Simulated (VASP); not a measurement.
A convergence study with VASP on Be2C (antifluorite): a few settings are varied, all else stays as given below, so the limit is that of these other settings. The cell's lengths are 1 % over those of the tabulated start and one atom is moved, so it is off equilibrium.

```
CELL_PARAMETERS angstrom
      0.00000     2.19170     2.19170
      2.19170     0.00000     2.19170
      2.19170     2.19170     0.00000
ATOMIC_POSITIONS crystal
  Be 0.25000 0.25000 0.25000
  Be 0.75000 0.75000 0.75000
  C  0.98617 0.01383 0.01383
```

All values below come from PBE GGA, VASP's PBE PAW potentials (set 64) (plane waves; VASP 6.6.1). The last row used: 900 eV cut-off, 8×8×8 Γ-centred mesh, Gaussian smearing of 0.050 eV, potentials Be C_h.

Gaps are read on the run's mesh, which can miss a band edge. Energies of different potentials or hybrids have different zeros.

| setting | E (eV/atom) | pressure (GPa) | gap on the mesh (eV) | plane waves |
|---|---|---|---|---|
| ENCUT = 300, POTCAR Be C | -5.8125 | -14.24 | 1.087 | 262 |
| ENCUT = 400, POTCAR Be C | -5.8080 | -7.58 | 1.108 | 392 |
| ENCUT = 520, POTCAR Be C | -5.8074 | -6.38 | 1.110 | 588 |
| ENCUT = 700, POTCAR Be C | -5.8088 | -6.58 | 1.111 | 905 |
| ENCUT = 900, POTCAR Be C | -5.8098 | -6.45 | 1.112 | 1308 |
| ENCUT = 300, POTCAR Be_sv C | -5.8009 | -17.95 | 1.093 | 262 |
| ENCUT = 400, POTCAR Be_sv C | -5.8026 | -7.13 | 1.108 | 392 |
| ENCUT = 520, POTCAR Be_sv C | -5.8020 | -6.33 | 1.110 | 588 |
| ENCUT = 700, POTCAR Be_sv C | -5.8052 | -6.28 | 1.111 | 905 |
| ENCUT = 900, POTCAR Be_sv C | -5.8061 | -6.12 | 1.111 | 1308 |
| ENCUT = 300, POTCAR Be C_s | -5.8071 | -6.81 | 1.117 | 262 |
| ENCUT = 400, POTCAR Be C_s | -5.8082 | -6.54 | 1.117 | 392 |
| ENCUT = 520, POTCAR Be C_s | -5.8095 | -6.48 | 1.117 | 588 |
| ENCUT = 700, POTCAR Be C_s | -5.8099 | -6.44 | 1.117 | 905 |
| ENCUT = 900, POTCAR Be C_s | -5.8102 | -6.44 | 1.117 | 1308 |
| ENCUT = 300, POTCAR Be C_h | -5.6099 | -38.07 | 0.754 | 262 |
| ENCUT = 400, POTCAR Be C_h | -5.6905 | -26.31 | 0.949 | 392 |
| ENCUT = 520, POTCAR Be C_h | -5.7754 | -14.85 | 1.042 | 588 |
| ENCUT = 700, POTCAR Be C_h | -5.8063 | -8.10 | 1.107 | 905 |
| ENCUT = 900, POTCAR Be C_h | -5.8100 | -6.57 | 1.112 | 1308 |

Left out are rungs that failed or repeat a setting and relaxations that didn't move; long series are thinned to 24 rows.

The compound is Be2C in the antifluorite structure. The cell was not relaxed at this level, it is distorted from the ideal structure.
